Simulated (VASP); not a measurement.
# NiAu3 in VASP: notebook

Runs on NiAu3. Level: LDA. Tasks: single point.

Program: VASP 6.6.1. These are calculated values, not measurements. Logs are shortened: lines on timing, memory, paths and dates and some standing lists are left out, and cuts for length are marked.

**1. The cell of the first run**

The cell holds a slab with vacuum, 4 atoms: a = 2.878 Å, b = 2.878 Å, c = 20.801 Å, α = 90.00°, β = 90.00°, γ = 120.00°.

**2. Single point, LDA, collinear spin, ferromagnetic start**

File INCAR:

```
  PREC = Accurate
  ENCUT = 520
  EDIFF = 1E-6
  ISMEAR = -1
  SIGMA = 0.15
  LREAL = False
  LASPH = True
  NELM = 150
  ALGO = Normal
  ISIF = 2
  LWAVE = False
  LCHARG = True
  ISPIN = 2
  MAGMOM = 0 0 0 0.6
  LORBIT = 11
  LMAXMIX = 4
  LELF = True
  LVHAR = True
  NBANDS = 34
```

File KPOINTS:

```
Automatic mesh
0
Gamma
  16 16 1
```

File POSCAR:

```
NiAu3
1.0
    2.8779250000      0.0000000000      0.0000000000
   -1.4389620000      2.4923560000      0.0000000000
    0.0000000000      0.0000000000     20.8010650000
Au Ni
3 1
Direct
    0.0000000000      0.0000000000      0.3365210000
    0.6666670000      0.3333330000      0.4494870000
    0.3333330000      0.6666670000      0.5624530000
    0.0000000000      0.0000000000      0.6634790000
```

Potentials or basis: VASP PAW LDA potentials, release 64 (Au, Ni).

Command:

```sh
$ cat potpaw_LDA.64/Au/POTCAR potpaw_LDA.64/Ni/POTCAR > POTCAR
$ mpirun -np 1 vasp_std > vasp.out
```

OUTCAR:

```text
PREC = Accurate
   ENCUT = 520
   EDIFF = 1E-6
   ISMEAR = -1
   LREAL = False
   LASPH = True
   NELM = 150
   ISIF = 2
   ISPIN = 2
   LORBIT = 11

 ion  position               nearest neighbor table
   1  0.000  0.000  0.337-   2 2.88   2 2.88   2 2.88
   2  0.667  0.333  0.449-   1 2.88   3 2.88   3 2.88   1 2.88   1 2.88   3 2.88
   3  0.333  0.667  0.562-   4 2.68   4 2.68   4 2.68   2 2.88   2 2.88   2 2.88
   4  0.000  0.000  0.663-   3 2.68   3 2.68   3 2.68

  LATTYP: Found a hexagonal cell.
 ALAT       =     2.8779250000
 C/A-ratio  =     7.2277995431

  Lattice vectors:

 A1 = (   2.8779250000,   0.0000000000,   0.0000000000)
 A2 = (  -1.4389620000,   2.4923560000,   0.0000000000)
 A3 = (   0.0000000000,   0.0000000000,  20.8010650000)

Analysis of symmetry for initial positions (statically):
=====================================================================
 Subroutine PRICEL returns:
 Original cell was already a primitive cell.

 Routine SETGRP: Setting up the symmetry group for a
 hexagonal supercell.

 Subroutine GETGRP returns: Found  6 space group operations
 (whereof  6 operations were pure point group operations)
 out of a pool of 24 trial point group operations.

The static configuration has the point symmetry C_3v.

Analysis of symmetry for dynamics (positions and initial velocities):
=====================================================================
 Subroutine PRICEL returns:
 Original cell was already a primitive cell.

 Routine SETGRP: Setting up the symmetry group for a
 hexagonal supercell.

 Subroutine GETGRP returns: Found  6 space group operations
 (whereof  6 operations were pure point group operations)
 out of a pool of 24 trial point group operations.

The dynamic configuration has the point symmetry C_3v.

Analysis of structural, dynamic, and magnetic symmetry:
=====================================================================
 Subroutine PRICEL returns:
 Original cell was already a primitive cell.

 Routine SETGRP: Setting up the symmetry group for a
 hexagonal supercell.

 Subroutine GETGRP returns: Found  6 space group operations
 (whereof  6 operations were pure point group operations)
 out of a pool of 24 trial point group operations.

The overall configuration has the point symmetry C_3v.

 Subroutine INISYM returns: Found  6 space group operations
[... 126 lines left out ...]
   GGA     = CA    functional components
   LHFCALC =     F    Hartree Fock is set to
   AEXX    =    0.0000 exact exchange contribution
   IVDW    =     0    specifies the selected vdW correction
   LEPSILON=     F    determine dielectric tensor
   LRPA    =     F    only Hartree local field effects (RPA)
 spin polarized calculation
  energy-cutoff  :      520.00
  volume of cell :      149.20
 maximum number of plane-waves:      4063
 NGX is ok and might be reduce to    24
   NGX = 11   NGY = 11   NGZ = 77

 number of electron      42.9999997 magnetization       0.0006281

 number of electron      42.9999997 magnetization      -0.0000392

 Free energy of the ion-electron system (eV)
  ---------------------------------------------------
  ext. energy  EPLUGINS =         0.00000000
  ---------------------------------------------------
  free energy    TOTEN  =       -17.79580346 eV

  energy without entropy =      -17.51009360  energy(sigma->0) =      -17.65294853

 E-fermi :   0.6893     XC(G=0):  -6.4115

 val. band max:        0.6766350195   @ k =   0.3750   0.0625   0.0000
 cond. band min:       0.7110440352   @ k =   0.3125   0.1250   0.0000
 fundamental gap:      0.0344090157
 Fermi energy:         0.6892717001

 spin component 1

 k-point     1 :       0.0000    0.0000    0.0000
  band No.  band energies     occupation
      1      -8.6640      1.00000
      2      -7.2789      1.00000
      3      -6.5379      1.00000
      4      -4.7400      1.00000
      5      -3.9338      1.00000
      6      -3.8924      1.00000
[... 853 lines left out ...]
     32      10.5628      0.00000
     33      10.7996      0.00000

 [... further k-points ...]

 spin component 2

 k-point     1 :       0.0000    0.0000    0.0000
  band No.  band energies     occupation
      1      -8.6640      1.00000
      2      -7.2789      1.00000
      3      -6.5380      1.00000
      4      -4.7400      1.00000
      5      -3.9338      1.00000
      6      -3.8924      1.00000
[... 853 lines left out ...]
     32      10.5672      0.00000
     33      10.8031      0.00000

 [... further k-points ...]

 [bands above 33 left out]

------------------------ aborting loop because EDIFF is reached ----------------------------------------

  FORCE on cell =-STRESS in cart. coord.  units (eV):
  Direction    XX          YY          ZZ          XY          YZ          ZX
  --------------------------------------------------------------------------------------
  -------------------------------------------------------------------------------------
  Total       -5.8739804     -5.8739797     -2.1259801     -0.0000012      0.0000000      0.0000000
  in kB      -63.0765539    -63.0765458    -22.8294090     -0.0000127      0.0000000      0.0000000
  external PRESSURE =     -49.6608362 kB  Pullay stress =       0.0000000 kB

 VOLUME and BASIS-vectors are now :
 -----------------------------------------------------------------------------
  energy-cutoff  :      520.00
  volume of cell :      149.20
      direct lattice vectors                 reciprocal lattice vectors
     2.877925000  0.000000000  0.000000000     0.347472571  0.200613326  0.000000000
    -1.438962000  2.492356000  0.000000000     0.000000000  0.401226791  0.000000000
     0.000000000  0.000000000 20.801065000     0.000000000  0.000000000  0.048074462

 POSITION                                       TOTAL-FORCE (eV/Angst)
 -----------------------------------------------------------------------------------
      0.00000      0.00000      7.00000        -0.000000      0.000000      0.047309
      1.43896      0.83078      9.34981         0.000000      0.000000      0.093912
     -0.00000      1.66157     11.69962         0.000000     -0.000000      0.642959
      0.00000      0.00000     13.80107         0.000000      0.000000     -0.784180
 -----------------------------------------------------------------------------------
    total drift:                               -0.000010      0.000004     -0.000817

  FREE ENERGIE OF THE ION-ELECTRON SYSTEM (eV)
  ---------------------------------------------------
  free  energy   TOTEN  =       -17.7958034553 eV

  energy  without entropy=      -17.5100935952  energy(sigma->0) =      -17.65294853

 total charge

# of ion       s       p       d       tot
------------------------------------------
    1        0.562   0.282   8.750   9.594
    2        0.545   0.356   8.765   9.665
    3        0.564   0.384   8.727   9.676
    4        0.371   0.217   8.347   8.935
--------------------------------------------------
tot          2.043   1.238  34.589  37.870

 magnetization (x)

# of ion       s       p       d       tot
------------------------------------------
    1       -0.000  -0.000   0.000  -0.000
    2       -0.000  -0.000   0.000  -0.000
    3       -0.000  -0.000   0.000  -0.000
    4       -0.000   0.000   0.000   0.000
--------------------------------------------------
tot         -0.000  -0.000   0.000   0.000
```

OSZICAR:

```text
N       E                     dE             d eps       ncg     rms          rms(c)
DAV:   1     0.299167799151E+03    0.29917E+03   -0.18847E+04  4080   0.115E+03
DAV:   2    -0.316200771537E+01   -0.30233E+03   -0.27570E+03  4286   0.268E+02
DAV:   3    -0.191783385784E+02   -0.16016E+02   -0.15603E+02  4770   0.732E+01
DAV:   4    -0.194276128755E+02   -0.24927E+00   -0.24898E+00  4908   0.920E+00
[... 19 lines left out ...]
DAV:  24    -0.177957663915E+02   -0.21390E-04   -0.74187E-07  3374   0.478E-03    0.205E-03
DAV:  25    -0.177957918059E+02   -0.25414E-04   -0.14757E-06  3322   0.761E-03    0.212E-03
DAV:  26    -0.177957994841E+02   -0.76782E-05   -0.76731E-07  3272   0.539E-03    0.866E-04
DAV:  27    -0.177958025051E+02   -0.30210E-05   -0.59481E-08  3176   0.106E-03    0.573E-04
DAV:  28    -0.177958034553E+02   -0.95027E-06   -0.38961E-08  3016   0.101E-03
   1 F= -.17795803E+02 E0= -.17652949E+02  d E =-.285710E+00  mag=    -0.0001
```

stdout:

```text
POSCAR found type information on POSCAR AuNi
 POSCAR found :  2 types and       4 ions
 scaLAPACK will be used
 LDA part: xc-table for (Slater(with rela. corr.)+CA(PZ))
 , standard interpolation
 POSCAR, INCAR and KPOINTS ok, starting setup
 FFT: planning ... GRIDC
 FFT: planning ... GRID_SOFT
 FFT: planning ... GRID
 WAVECAR not read
 entering main loop
```

Wall time 5.9 min (1 thread of AMD EPYC 9R45 (Zen 5), shared host); peak memory 0.36 GiB.

What came out:

```
Free energy                                           : -17.7958 eV
Largest force                                         : 0.784 eV/Å
Net moment                                            : 0.00 μB per cell
Valence electrons inside the program's atomic spheres : Au 9.59, 9.66, 9.68; Ni 8.94
```

Forces on the atoms (eV/Å):
```
Au   0.000  0.000  0.047
Au   0.000  0.000  0.094
Au   0.000  0.000  0.643
Ni   0.000  0.000 -0.784
```

Caveat: spin-orbit coupling is left out, which moves the levels of the heavy elements.

**3. Single point, LDA, collinear spin, ferromagnetic start**

File INCAR:

```
  PREC = Accurate
  ENCUT = 520
  EDIFF = 1E-6
  ISMEAR = -1
  SIGMA = 0.15
  LREAL = F
  LASPH = T
  NELM = 150
  ALGO = Normal
  ISIF = 2
  LWAVE = F
  LCHARG = F
  ISPIN = 2
  MAGMOM = 0 0 0 0.6
  LORBIT = 11
  LMAXMIX = 4
  GGA = CA
  NBANDS = 34
```

File KPOINTS:

```
regular mesh
0
Gamma
  16 16 1
```

POSCAR is that of step 2.

Potentials or basis: VASP PAW LDA potentials, release 64 (Au, Ni).

Command:

```sh
$ cat potpaw_LDA.64/Au/POTCAR potpaw_LDA.64/Ni/POTCAR > POTCAR
$ mpirun -np 1 vasp_std > vasp.out
```

Run time: 5.9 min. Hardware: 1 thread of AMD EPYC 9R45 (Zen 5), shared host; peak memory 0.36 GiB.

The run converged. Its results:

- Free energy: -17.7958 eV
- Largest force: 0.784 eV/Å
- Net moment: 0.00 μB per cell
- Valence electrons inside the program's atomic spheres: Au 9.59, 9.66, 9.68; Ni 8.94

Forces in eV/Å, atoms in the order of the input:
```
Au   0.000  0.000  0.047
Au   0.000  0.000  0.094
Au   0.000  0.000  0.643
Ni   0.000  0.000 -0.784
```

Levels at points of the mesh, in eV from the Fermi level:
Spin up:
```tsv
k point	band 20	band 21	band 22	band 23	band 24	band 25
(0.00, 0.00, 0.00)	-0.88	-0.88	-0.66	-0.29	-0.29	0.59
(0.50, 0.00, 0.00)	-0.06	0.20	1.08	1.38	1.78	3.76
```
Spin down:
```tsv
k point	band 20	band 21	band 22	band 23	band 24	band 25
(0.00, 0.00, 0.00)	-0.88	-0.88	-0.66	-0.29	-0.29	0.59
(0.50, 0.00, 0.00)	-0.06	0.20	1.08	1.38	1.78	3.76
```

Caveat: spin-orbit coupling is left out, which moves the levels of the heavy elements.
